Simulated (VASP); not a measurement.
Calculation: HSE06 screened hybrid, VASP's PBE PAW potentials (set 64) (plane waves; VASP).

VASP input:

File KPOINTS:
```
kpoints
0
gamma
 1 1 1
0 0 0
```

### INCAR
```
! general
SYSTEM    =  C63Ge
PREC      =  Normal
ENCUT     =  400
LREAL     =  Auto   ! projection in real space or not
LASPH     =  T   ! aspherical one-centre terms
ISYM      =  0
NELECT    =  257.0

! electronic loop
EDIFF     =  1E-5   ! SCF stop (eV)
NELM      =  50
NELMIN    =  4
ALGO      =  Normal
LMAXMIX   =  4

! smearing
ISMEAR    =  0   ! Gaussian
SIGMA     =  0.05   ! width (eV)

! functional
GGA       =  PE
LHFCALC   =  T
AEXX      =  0.25
HFSCREEN  =  0.2
PRECFOCK  =  Fast

! spin
ISPIN     =  2
MAGMOM    =  64*0.0156
NUPDOWN   =  1

! ions
ISIF      =  0

! output
LWAVE     =  F
LCHARG    =  F
LORBIT    =  10
```

### POSCAR
```
C63Ge
1
    7.1465551590     0.0000000000     0.0000000000
    0.0000000000     7.1465551590     0.0000000000
    0.0000000000     0.0000000000     7.1465551590
C Ge
63 1
Direct
  0.5000805722   0.9995955188   0.9997318867
  0.6239515517   0.1212871247   0.1222374182
  0.7512990980   0.2494389843   0.9980638703
  0.8783013680   0.3746130880   0.1214330632
  0.7499729660   0.9990900978   0.2498344372
  0.8775511651   0.1212777505   0.3758272708
  0.0001039354   0.9995478604   0.9996621902
  0.1245894001   0.1259053810   0.1242405207
  0.2488463407   0.2494950833   0.0013593595
  0.3744346478   0.3748752636   0.1239975567
  0.5000832482   0.4995548218   0.9997075889
  0.6256884674   0.6243367761   0.1239762313
  0.7512925213   0.7497255198   0.0013424901
  0.8755586625   0.8732550644   0.1242253531
  0.2501267682   0.0001075318   0.2497923812
  0.3752524960   0.1233202867   0.3749160574
  0.5038038217   0.2433257860   0.2443531406
  0.6444149051   0.3543501715   0.3553709845
  0.7555824292   0.4971544716   0.2441700019
  0.8758245272   0.6243907267   0.3740368957
  0.5000777195   0.9995329535   0.4997378390
  0.6248777368   0.1233170255   0.6245334525
  0.7554104873   0.2433164587   0.4960218400
  0.8758020542   0.3748316966   0.6253261258
  0.7500122114   0.0000761988   0.7496306060
  0.8755597060   0.1258578303   0.8751483200
  0.0000880256   0.4996248800   0.9996365276
  0.1218475188   0.6246108654   0.1214191781
  0.2488773669   0.7497303860   0.9980183330
  0.3761821158   0.8779189226   0.1221871486
  0.0017208356   0.2494441111   0.2484463567
  0.1243484450   0.3748394683   0.3740206937
  0.2445312683   0.5020886780   0.2441543381
  0.3556743491   0.6448879078   0.3553458776
  0.4962856373   0.7558686501   0.2443354592
  0.6248898740   0.8757998844   0.3749257338
  0.0000574701   0.9996113494   0.4997081040
  0.1225874437   0.1212535841   0.6235700165
  0.2447281304   0.2433008369   0.5033928695
  0.3557644613   0.3543148345   0.6440020434
  0.6443976269   0.6448675733   0.6440077601
  0.7554738983   0.7558886390   0.5034197356
  0.8776038288   0.8779252905   0.6235918094
  0.2501942340   0.9990887165   0.7495993223
  0.3762183103   0.1212732184   0.8772303620
  0.4963514375   0.2432942166   0.7550760177
  0.6257020794   0.3748458859   0.8754287303
  0.7555641919   0.5020823162   0.7551991827
  0.8782998162   0.6246073616   0.8778953548
  0.9984032094   0.7497867288   0.2484417411
  0.1225350780   0.8779716726   0.3757995109
  0.0000907952   0.4996017437   0.4996533377
  0.1243493133   0.6243749465   0.6253048507
  0.2446507632   0.7559188730   0.4959656793
  0.3752521417   0.8758043960   0.6245296242
  0.9984340592   0.2494138498   0.7509187539
  0.1218693860   0.3746046281   0.8778977235
  0.2446023137   0.4971231843   0.7551846500
  0.3744714724   0.6243120419   0.8754355483
  0.5038287968   0.7558577247   0.7550922329
  0.6239616336   0.8779085726   0.8772382095
  0.0017504646   0.7497710924   0.7508947750
  0.1246288029   0.8732552513   0.8751188326
  0.5000215980   0.4996762456   0.4997046939
```

POTCAR, in this order: C Ge (PBE.64 set). Program: vasp_gam. Read from the step before: WAVECAR.

**Question.** What will the output report for the number of irreducible k-points (NKPTS), largest plane-wave count, FFT grid (NGX, NGY, NGZ)?

**Answer.** 
```yaml
number of irreducible k-points (NKPTS): 1
largest_plane_wave_count: 3310
FFT grid (NGX, NGY, NGZ): 36 × 36 × 36
```

The cell is a supercell with a defect, built from C (diamond): Ge_C, charge -1. The cell's shape comes from a PBE relaxation.
